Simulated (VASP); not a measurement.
Consider the following.

```yaml
crystal:
  lattice:
    - [0.00000, 3.20223, 3.20223]
    - [3.17020, 0.00000, 3.20223]
    - [3.17020, 3.20223, 0.00000]
  atoms:
    - { symbol: Sn, position: [0.00000, 0.00000, 0.00000] }
    - { symbol: Te, position: [0.50000, 0.50000, 0.50000] }
```

The numbers are results of PBE GGA, VASP's PBE PAW potentials (set 64) (plane waves; VASP), not measurements. Settings: 480 eV cut-off, 8×8×8 Γ-centred mesh, Gaussian smearing of 0.050 eV, potentials Sn_d Te.

Q: Estimate the energy per atom (σ→0).

A: 
```yaml
energy per atom (σ→0): -3.780 eV/atom
```

Total energies compare only between runs with the same potentials, cut-off and functional.

The compound is SnTe in the rock salt structure, which distorts at low temperature. This cell was strained or had an atom moved on purpose.
